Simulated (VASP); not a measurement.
Enthalpies of PbS started in several structure types, each of which keeps its space group, in meV/atom over the rock salt form. Calculation: PBEsol GGA, VASP's PBE PAW potentials (set 64) (plane waves; VASP).

```csv
P (GPa),rock salt,zinc blende,NiAs type
0,0,263,65
5,0,525,73
10,0,748,77
20,0,1124,57
30,0,1428,17
45,0,1811,-66
```

Question: Which of these forms is stable at each pressure?

Answer: The rock salt form is lowest at zero pressure; NiAs type takes over from rock salt near 33 GPa (by linear interpolation, static lattice, among these forms alone). This isn't the real transition of PbS: under pressure, rock salt gives way to an orthorhombic form and then to the CsCl type, neither of which is compared here.

Structures that changed their space group on the way, and pressures that one of them lacks, are left out.
